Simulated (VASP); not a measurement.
Given:

```
Mg
1.0
    1.60520    -2.78029     0.00000
    1.60520     2.78029     0.00000
    0.00000     0.00000     5.11355
Mg
2
Direct
  0.33333   0.66667   0.25000
  0.66667   0.33333   0.75000
```

Computed with PBE GGA, VASP's PBE PAW potentials (set 64) (plane waves; VASP 6.6.1). Run with 480 eV cut-off, 12×12×8 Γ-centred mesh, first-order Methfessel-Paxton smearing of 0.10 eV, potentials Mg.

Energy and stress use the plane-wave basis of the starting cell.

Task: The ions, cell shape and volume at an external pressure of 5.0 GPa are relaxed. Predict the relaxed structure.

Result: 
```
Mg
1.0
    1.54769    -2.68068     0.00000
    1.54769     2.68068     0.00000
    0.00000     0.00000     4.93594
Mg
2
Direct
  0.33333   0.66667   0.25000
  0.66667   0.33333   0.75000
```
Space group P6_3/mmc (194), at a tolerance of 0.03 Å.

Task: How do energy and volume change from the first to the last step?

Result: The energy (σ→0) changes by +33.7 meV/atom and the volume by -10.3 %, in 4 ionic steps.

The compound is Mg in the hcp structure. This run relaxes it under an external pressure of 5 GPa. Symmetry was kept, so distortions that lower it aren't found.
